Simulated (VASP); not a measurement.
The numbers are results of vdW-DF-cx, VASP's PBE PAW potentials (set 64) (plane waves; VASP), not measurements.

A VASP calculation is set up with these files.

**POSCAR**
```
Mg2Ge
1
    0.0000000000     3.1879528830     3.1879528830
    3.1879528830     0.0000000000     3.1879528830
    3.1879528830     3.1879528830     0.0000000000
Mg Ge
2 1
Direct
  0.2500000000   0.2500000000   0.2500000000
  0.7500000000   0.7500000000   0.7500000000
  0.0000000000   0.0000000000   0.0000000000
```

### KPOINTS
```
k-points along high-symmetry lines
15
Line-mode
Reciprocal
  0.000000   0.000000   0.000000 ! GAMMA
  0.500000   0.000000   0.500000 ! X

  0.500000   0.000000   0.500000 ! X
  0.625000   0.250000   0.625000 ! U

  0.375000   0.375000   0.750000 ! K
  0.000000   0.000000   0.000000 ! GAMMA

  0.000000   0.000000   0.000000 ! GAMMA
  0.500000   0.500000   0.500000 ! L

  0.500000   0.500000   0.500000 ! L
  0.500000   0.250000   0.750000 ! W

  0.500000   0.250000   0.750000 ! W
  0.500000   0.000000   0.500000 ! X
```

INCAR:
```
AGGAC = 0.0
ALGO = Normal
EDIFF = 1E-7
ENCUT = 520
GGA = CX
ICHARG = 11
ISMEAR = 0
LASPH = .TRUE.
LCHARG = .FALSE.
LMAXMIX = 4
LORBIT = 11
LREAL = .FALSE.
LUSE_VDW = .TRUE.
LWAVE = .FALSE.
NELM = 100
PREC = Accurate
SIGMA = 0.05
SYSTEM = Mg2Ge
```

POTCAR, in this order: Mg Ge_d (PBE.64 set). Program: vasp_std. Read from the step before: CHGCAR.

What VASP printed:

File OSZICAR:
```
       N       E                     dE             d eps       ncg     rms          rms(c)
DAV:   1     0.848002385245E+02    0.84800E+02   -0.90247E+03  2455   0.227E+03
DAV:   2     0.823750449514E+01   -0.76563E+02   -0.74183E+02  2415   0.431E+02
DAV:   3    -0.107408433035E+01   -0.93116E+01   -0.90738E+01  2945   0.978E+01
DAV:   4    -0.133203063271E+01   -0.25795E+00   -0.25774E+00  2735   0.169E+01
DAV:   5    -0.133806015949E+01   -0.60295E-02   -0.60291E-02  3074   0.274E+00
DAV:   6    -0.133827829280E+01   -0.21813E-03   -0.21813E-03  2781   0.427E-01
DAV:   7    -0.133829015071E+01   -0.11858E-04   -0.11858E-04  3309   0.949E-02
DAV:   8    -0.133829055599E+01   -0.40528E-06   -0.40508E-06  2692   0.137E-02
DAV:   9    -0.133829057694E+01   -0.20950E-07   -0.20919E-07  2316   0.302E-03
   1 F= -.13382906E+01 E0= -.13380657E+01  d E =-.449712E-03
```

### OUTCAR
```
 val. band max:        3.4992431603   @ k =   0.0000   0.0000   0.0000

 cond. band min:       3.6470305016   @ k =   0.5000   0.0000   0.5000



 k-point     1 :       0.0000    0.0000    0.0000
  band No.  band energies     occupation
      1     -20.1423      2.00000
      2     -20.1423      2.00000
      3     -20.1423      2.00000
      4     -20.1233      2.00000
      5     -20.1233      2.00000
      6      -6.2409      2.00000
      7       3.4992      1.97919
      8       3.4992      1.97919
      9       3.4992      1.97918
     10       4.5954      0.00000
     11       6.3930      0.00000
     12       6.3930      0.00000
     13       6.3930      0.00000

 k-point     2 :       0.0357    0.0000    0.0357
  band No.  band energies     occupation
      1     -20.1423      2.00000
      2     -20.1423      2.00000
      3     -20.1423      2.00000
      4     -20.1233      2.00000
      5     -20.1233      2.00000
      6      -6.2267      2.00000
      7       3.3019      2.00000
      8       3.4467      1.99985
      9       3.4467      1.99985
     10       4.8046      0.00000
     11       6.3372      0.00000
     12       6.4684      0.00000
     13       6.4684      0.00000

 k-point     3 :       0.0714    0.0000    0.0714
  band No.  band energies     occupation
      1     -20.1424      2.00000
      2     -20.1422      2.00000
      3     -20.1422      2.00000
      4     -20.1234      2.00000
      5     -20.1233      2.00000
      6      -6.1842      2.00000
      7       2.9096      2.00000
      8       3.3045      2.00000
      9       3.3045      2.00000
     10       5.2254      0.00000
     11       6.1852      0.00000
     12       6.6784      0.00000
     13       6.6784      0.00000

 k-point     4 :       0.1071    0.0000    0.1071
  band No.  band energies     occupation
      1     -20.1424      2.00000
      2     -20.1421      2.00000
      3     -20.1421      2.00000
      4     -20.1234      2.00000
...
```

The density is held fixed in this step, so its total energy and stress have no physical meaning.

The compound is Mg2Ge in the antifluorite structure. It was relaxed first.
